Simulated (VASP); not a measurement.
# NaTiO2 (R-3m) in VASP: single point with PBEsol+D3(BJ)+U

Aim: the single point of NaTiO2 with PBEsol+D3(BJ)+U.

Everything below comes from runs of VASP 6.6.1. Logs are shortened: lines on timing, memory, paths and dates and some standing lists are left out, and cuts for length are marked.

## Step 1: The cell of the first run

It takes space group R-3m (No. 166, trigonal). The conventional cell has a = 3.076 Å, b = 3.076 Å, c = 15.732 Å, α = 90.00°, β = 90.00°, γ = 120.00°. Within 3.2 Å of Na (site symmetry -3m) lie 6 O at 2.36 Å and 6 Na at 3.08 Å and 6 Ti at 3.17 Å. Ti (site symmetry -3m) has 6 O at 2.07 Å within 2.7 Å. O (site symmetry 3m) has 3 Ti at 2.07 Å and 3 Na at 2.36 Å and 3 O at 2.77 Å within 2.8 Å.

## Step 2: Single point, PBEsol+D3(BJ)+U, collinear spin

The input, INCAR:

```
ALGO     = Normal         # electronic algorithm
EDIFF    = 1E-6           # SCF threshold, eV
ENCUT    = 520            # plane-wave cutoff, eV
GGA      = PS             # functional
ISIF     = 2              # what is computed and relaxed
ISMEAR   = -1             # smearing method
ISPIN    = 2              # spin polarisation
IVDW     = 12             # dispersion correction
LASPH    = T              # aspherical terms in the spheres
LCHARG   = T              # write CHGCAR
LDAU     = T              # DFT+U
LDAUJ    = 0 0 0        
LDAUL    = -1 2 -1        # shell
LDAUPRINT= 1            
LDAUTYPE = 2            
LDAUU    = 0 3.6 0        # U, eV
LELF     = T              # ELF
LMAXMIX  = 4              # l up to which the mixer works
LORBIT   = 11             # projections on sites
LREAL    = F              # projectors in reciprocal space
LVHAR    = T            
LWAVE    = F              # write WAVECAR
MAGMOM   = 0 1 0 0        # initial moments
NBANDS   = 28             # bands
NELM     = 150            # most SCF steps
PREC     = Accurate       # precision mode
SIGMA    = 0.05           # smearing width, eV
```

The input, KPOINTS:

```
k-points
0
Gamma
  9 9 9
```

The input, POSCAR:

```
NaTiO2
1.0
    1.5380833597      0.8880128416      5.2438770375
   -1.5380833597      0.8880128416      5.2438770375
    0.0000000000     -1.7760256837      5.2438770374
Na Ti O
1 1 2
Direct
    0.0000000000      0.0000000000      0.0000000000
    0.5000000000      0.5000000000      0.5000000000
    0.2342887748      0.2342887748      0.2342887748
    0.7657112252      0.7657112252      0.7657112252
```

Potentials or basis: VASP PAW PBE potentials, release 64 (Na_pv, Ti_sv, O).

Run with:

```console
cat potpaw_PBE.64/Na_pv/POTCAR potpaw_PBE.64/Ti_sv/POTCAR potpaw_PBE.64/O/POTCAR > POTCAR
mpirun -np 1 vasp_std > vasp.out
```

OUTCAR:

```text
EDIFF = 1E-6
   ENCUT = 520
   GGA = PS
   ISIF = 2
   ISMEAR = -1
   ISPIN = 2
   IVDW = 12
   LASPH = T
   LORBIT = 11
   LREAL = F
   NELM = 150
   PREC = Accurate
 IVDW          = 12

 ion  position               nearest neighbor table
   1  0.000  0.000  0.000-   4 2.36   3 2.36   4 2.36   4 2.36   3 2.36   3 2.36
   2  0.500  0.500  0.500-   3 2.07   3 2.07   4 2.07   4 2.07   3 2.07   4 2.07
   3  0.234  0.234  0.234-   2 2.07   2 2.07   2 2.07   1 2.36   1 2.36   1 2.36
   4  0.766  0.766  0.766-   2 2.07   2 2.07   2 2.07   1 2.36   1 2.36   1 2.36

  LATTYP: Found a trigonal (rhomboedric) cell.
 ALAT       =     5.5364712239
 COS(alpha) =     0.8456439526

  Lattice vectors:

 A1 = (   1.5380833597,   0.8880128416,   5.2438770375)
 A2 = (  -1.5380833597,   0.8880128416,   5.2438770375)
 A3 = (   0.0000000000,  -1.7760256837,   5.2438770374)

Analysis of symmetry for initial positions (statically):
=====================================================================
 Subroutine PRICEL returns:
 Original cell was already a primitive cell.

 Routine SETGRP: Setting up the symmetry group for a
 trigonal (rhombohedral) supercell.

 Subroutine GETGRP returns: Found 12 space group operations
 (whereof 12 operations were pure point group operations)
 out of a pool of 12 trial point group operations.

The static configuration has the point symmetry D_3d.

Analysis of symmetry for dynamics (positions and initial velocities):
=====================================================================
 Subroutine PRICEL returns:
 Original cell was already a primitive cell.

 Routine SETGRP: Setting up the symmetry group for a
 trigonal (rhombohedral) supercell.

 Subroutine GETGRP returns: Found 12 space group operations
 (whereof 12 operations were pure point group operations)
 out of a pool of 12 trial point group operations.

The dynamic configuration has the point symmetry D_3d.

Analysis of structural, dynamic, and magnetic symmetry:
=====================================================================
 Subroutine PRICEL returns:
 Original cell was already a primitive cell.

 Routine SETGRP: Setting up the symmetry group for a
 trigonal (rhombohedral) supercell.

 Subroutine GETGRP returns: Found 12 space group operations
 (whereof 12 operations were pure point group operations)
 out of a pool of 12 trial point group operations.

The overall configuration has the point symmetry D_3d.

 Subroutine INISYM returns: Found 12 space group operations
 (whereof 12 operations are pure point group operations),
 and found     1 'primitive' translations

----------------------------------------------------------------------------------------

                                     Primitive cell

  volume of cell :      42.9737

  direct lattice vectors                    reciprocal lattice vectors
     1.538083360  0.888012842  5.243877037     0.325079910  0.187684973  0.063566199
    -1.538083360  0.888012842  5.243877037    -0.325079910  0.187684973  0.063566199
     0.000000000 -1.776025684  5.243877037     0.000000000 -0.375369947  0.063566199

  length of vectors
     5.536471224  5.536471224  5.536471224     0.380714143  0.380714143  0.380714143

  position of ions in fractional coordinates (direct lattice)
     0.000000000  0.000000000  0.000000000
     0.500000000  0.500000000  0.500000000
     0.234288775  0.234288775  0.234288775
     0.765711225  0.765711225  0.765711225

  ion indices of the primitive-cell ions
   primitive index   ion index
                 1           1
                 2           2
                 3           3
                 4           4

----------------------------------------------------------------------------------------

 KPOINTS: k-points

Automatic generation of k-mesh.
 Grid dimensions read from file:
 generate k-points for:    9    9    9

 Generating k-lattice:

  Cartesian coordinates                     Fractional coordinates (reciprocal lattice)
     0.036119990  0.020853886  0.007062911     0.111111111  0.000000000  0.000000000
    -0.036119990  0.020853886  0.007062911     0.000000000  0.111111111  0.000000000
[... 50 lines left out ...]
   ISTART =      0    job   : 0-new  1-cont  2-samecut
   ICHARG =      2    charge: 1-file 2-atom 10-const
   ISPIN  =      2    spin polarized calculation?
   LNONCOLLINEAR =      F non collinear calculations
   LSORBIT =      F    spin-orbit coupling
   LASPH  =      T    aspherical Exc in radial PAW
   ENCUT  =  520.0 eV  38.22 Ry    6.18 a.u.  10.29 10.29 10.29*2*pi/ulx,y,z
   NELM   =    150;   NELMIN=  2; NELMDL= -5     # of ELM steps
   EDIFF  = 0.1E-05   stopping-criterion for ELM
   LREAL  =      F    real-space projection
   EDIFFG = 0.1E-04   stopping-criterion for IOM
   NSW    =      0    number of steps for IOM
   IBRION =     -1    ionic relax: 0-MD 1-quasi-New 2-CG
   NFREE  =      0    steps in history (QN), initial steepest desc. (CG)
   ISIF   =      2    stress and relaxation
   ISYM   =      2    0-nonsym 1-usesym 2-fastsym
   POTIM  = 0.5000    time-step for ionic-motion
   TEBEG  =    0.0;   TEEND  =   0.0 temperature during run
   PSTRESS=    0.0 pullay stress
   NELECT =      31.0000    total number of electrons
   NUPDOWN=      -1.0000    fix difference up-down
   EMIN   =  10.00;   EMAX   =-10.00  energy-range for DOS
   EFERMI =   0.00;   METHOD = LEGACY
   ISMEAR =    -1;   SIGMA  =   0.05  broadening in eV -4-tet -1-fermi 0-gaus
   EFERMI_NEDOS =   21; number of points for ismear=-14 and -15
   IALGO  =     38    algorithm
   IMIX   =      4    mixing-type and parameters
     AMIX     =   0.40;   BMIX     =  1.00
     AMIX_MAG =   1.60;   BMIX_MAG =  1.00
  volume/ion in A,a.u.               =      10.74        72.50
  Fermi-wavevector in a.u.,A,eV,Ry     =   1.468231  2.774555 29.330117  2.155703
  Thomas-Fermi vector in A             =   2.583754
   LORBIT       =     11    0 simple, 1 ext, 2 COOP (PROOUT), +10 PAW based schemes
 LDA+U is selected, type is set to LDAUTYPE =  2
   angular momentum for each species LDAUL =    -1    2   -1
   U (eV)           for each species LDAUU =   0.0  3.6  0.0
   J (eV)           for each species LDAUJ =   0.0  0.0  0.0
   GGA     = PS    functional components
   LHFCALC =     F    Hartree Fock is set to
   AEXX    =    0.0000 exact exchange contribution
   IVDW    =    12    specifies the selected vdW correction
   LEPSILON=     F    determine dielectric tensor
   LRPA    =     F    only Hartree local field effects (RPA)
 spin polarized calculation
  energy-cutoff  :      520.00
  volume of cell :       42.97
 maximum number of plane-waves:      1167
 NGX is ok and might be reduce to    42
   NGX = 21   NGY = 21   NGZ = 21

atom =   2  type =  2  l = 2

 onsite density matrix

spin component  1

  0.2122 -0.0000 -0.0000 -0.0711  0.0000
 -0.0000  0.2992  0.0000  0.0000 -0.0711
 -0.0000  0.0000  0.3042  0.0000 -0.0000
 -0.0711  0.0000  0.0000  0.2992  0.0000
  0.0000 -0.0711 -0.0000  0.0000  0.2122

spin component  2

  0.1014  0.0000 -0.0000  0.0581  0.0000
  0.0000  0.1148  0.0000  0.0000  0.0581
 -0.0000  0.0000  0.0467  0.0000  0.0000
  0.0581  0.0000  0.0000  0.1148 -0.0000
  0.0000  0.0581  0.0000 -0.0000  0.1014

 occupancies and eigenvectors

  o =  0.0467  v =  0.0000  0.0000  0.0000  0.0000  0.0000  0.0000  0.0000 -1.0000  0.0000  0.0000      0.0000  0.0000  0.0000  0.0000  0.0000  0.0000  0.0000  0.0000  0.0000  0.0000
  o =  0.0496  v =  0.0000  0.0000  0.0000  0.0000  0.0000 -0.7465  0.0000 -0.0000  0.6654  0.0000      0.0000  0.0000  0.0000  0.0000  0.0000  0.0000  0.0000  0.0000  0.0000  0.0000
  o =  0.0496  v =  0.0000  0.0000  0.0000  0.0000  0.0000  0.0000 -0.6654  0.0000  0.0000  0.7465      0.0000  0.0000  0.0000  0.0000  0.0000  0.0000  0.0000  0.0000  0.0000  0.0000
  o =  0.1665  v =  0.0000  0.0000  0.0000  0.0000  0.0000  0.0000  0.7465  0.0000  0.0000  0.6654      0.0000  0.0000  0.0000  0.0000  0.0000  0.0000  0.0000  0.0000  0.0000  0.0000
  o =  0.1665  v =  0.0000  0.0000  0.0000  0.0000  0.0000 -0.6654  0.0000  0.0000 -0.7465 -0.0000      0.0000  0.0000  0.0000  0.0000  0.0000  0.0000  0.0000  0.0000  0.0000  0.0000
  o =  0.1724  v =  0.0000 -0.4890 -0.0000 -0.0000 -0.8723  0.0000  0.0000  0.0000  0.0000  0.0000      0.0000  0.0000  0.0000  0.0000  0.0000  0.0000  0.0000  0.0000  0.0000  0.0000
  o =  0.1724  v = -0.8723  0.0000 -0.0000 -0.4890  0.0000  0.0000  0.0000  0.0000  0.0000  0.0000      0.0000  0.0000  0.0000  0.0000  0.0000  0.0000  0.0000  0.0000  0.0000  0.0000
  o =  0.3042  v =  0.0000  0.0000 -1.0000  0.0000 -0.0000  0.0000  0.0000  0.0000  0.0000  0.0000      0.0000  0.0000  0.0000  0.0000  0.0000  0.0000  0.0000  0.0000  0.0000  0.0000
  o =  0.3390  v =  0.4890  0.0000 -0.0000 -0.8723  0.0000  0.0000  0.0000  0.0000  0.0000  0.0000      0.0000  0.0000  0.0000  0.0000  0.0000  0.0000  0.0000  0.0000  0.0000  0.0000
  o =  0.3390  v =  0.0000 -0.8723 -0.0000  0.0000  0.4890  0.0000  0.0000  0.0000  0.0000  0.0000      0.0000  0.0000  0.0000  0.0000  0.0000  0.0000  0.0000  0.0000  0.0000  0.0000

 number of electron      30.9999992 magnetization       1.0001379

 Free energy of the ion-electron system (eV)
  ---------------------------------------------------
  ext. energy  EPLUGINS =         0.00000000
  ---------------------------------------------------
  free energy    TOTEN  =       -27.61942028 eV

  energy without entropy =      -27.60776815  energy(sigma->0) =      -27.61359422

 E-fermi :   7.3687     XC(G=0): -11.3075

 val. band max:        7.3669487093   @ k =  -0.3333   0.2222   0.0000
 cond. band min:       7.3724483521   @ k =  -0.1111   0.4444   0.1111
 fundamental gap:      0.0054996427
 Fermi energy:         7.3686975682

 spin component 1

 k-point     1 :       0.0000    0.0000    0.0000
  band No.  band energies     occupation
      1     -51.7262      1.00000
      2     -28.1003      1.00000
      3     -27.9208      1.00000
      4     -27.9208      1.00000
      5     -17.0649      1.00000
      6     -16.9173      1.00000
[... 1433 lines left out ...]
     26      21.7792      0.00000
     27      22.2539      0.00000

 [... further k-points ...]

 [bands above 27 left out]

------------------------ aborting loop because EDIFF is reached ----------------------------------------

 Edisp (eV)   -1.06929

 E8    (eV) :    -0.7037

  FORCE on cell =-STRESS in cart. coord.  units (eV):
  Direction    XX          YY          ZZ          XY          YZ          ZX
  --------------------------------------------------------------------------------------
  -------------------------------------------------------------------------------------
  Total      -1.16560    -1.16560     1.12939     0.00000    -0.00000     0.00000
  in kB     -43.45658   -43.45658    42.10681     0.00000    -0.00000     0.00000
  external pressure =      -14.94 kB  Pullay stress =        0.00 kB

 VOLUME and BASIS-vectors are now :
 -----------------------------------------------------------------------------
  energy-cutoff  :      520.00
  volume of cell :       42.97
      direct lattice vectors                 reciprocal lattice vectors
     1.538083360  0.888012842  5.243877037     0.325079910  0.187684973  0.063566199
    -1.538083360  0.888012842  5.243877037    -0.325079910  0.187684973  0.063566199
     0.000000000 -1.776025684  5.243877037     0.000000000 -0.375369947  0.063566199

 POSITION                                       TOTAL-FORCE (eV/Angst)
 -----------------------------------------------------------------------------------
      0.00000      0.00000      0.00000        -0.000000      0.000000     -0.000000
      0.00000     -0.00000      7.86582         0.000000      0.000000     -0.000000
      0.00000     -0.00000      3.68574        -0.000000     -0.000000      0.555016
      0.00000     -0.00000     12.04589        -0.000000      0.000000     -0.555016
 -----------------------------------------------------------------------------------
    total drift:                                0.000000      0.000000     -0.000000

  FREE ENERGIE OF THE ION-ELECTRON SYSTEM (eV)
  ---------------------------------------------------
  free  energy   TOTEN  =       -28.6887127531 eV

  energy  without entropy=      -28.6770606278  energy(sigma->0) =      -28.68288669

 total charge

# of ion       s       p       d       tot
------------------------------------------
    1        0.067   6.011   0.000   6.078
    2        2.189   6.214   1.781  10.184
    3        1.550   3.490   0.000   5.039
    4        1.550   3.490   0.000   5.039
--------------------------------------------------
tot          5.355  19.205   1.781  26.341

 magnetization (x)

# of ion       s       p       d       tot
------------------------------------------
    1        0.000  -0.000   0.000   0.000
    2        0.012   0.007   0.843   0.862
    3       -0.001  -0.021   0.000  -0.022
    4       -0.001  -0.021   0.000  -0.022
--------------------------------------------------
tot          0.010  -0.034   0.843   0.819
```

It took 7.4 min on 1 thread of Intel Xeon 6975P-C (Granite Rapids), shared host; peak memory 0.41 GiB.

Results:

```yaml
Free_energy: -28.6887 eV
Pressure: -1.5 GPa
Largest_force: 0.555 eV/Å
Band_gap_on_the_k_mesh: zero (filled and empty bands overlap)
Net_moment: 1.00 μB per cell
Site_moments: Na +0.00; Ti +0.86; O -0.02 μB
Valence_electrons_inside_the_program's_atomic_spheres: Na 6.08; Ti 10.18; O 5.04
Dispersion_energy_per_atom: -0.267 eV
```

Forces in eV/Å, atoms in the order of the input:
```
Na   0.000  0.000  0.000
Ti   0.000  0.000  0.000
O    0.000  0.000  0.555
O    0.000  0.000 -0.555
```

Levels at points of the mesh, in eV from the Fermi level:
Spin up:
| k point | band 14 | band 15 | band 16 | band 17 | band 18 | band 19 |
| --- | --- | --- | --- | --- | --- | --- |
| (0.00, 0.00, 0.00) | -3.84 | -3.84 | -0.31 | -0.31 | 0.74 | 1.64 |
Spin down:
```tsv
k point	band 13	band 14	band 15	band 16	band 17	band 18
(0.00, 0.00, 0.00)	-4.08	-3.87	-3.87	1.58	1.58	1.80
```

Eigenvalues of the final occupation matrices:
```csv
site,spin,trace,eigenvalues
site 2 d,1,1.33,0.17 0.17 0.30 0.34 0.34
site 2 d,2,0.48,0.05 0.05 0.05 0.17 0.17
```

Caveat: the PAW data sets were made with another functional, which shifts forces and pressure a little.
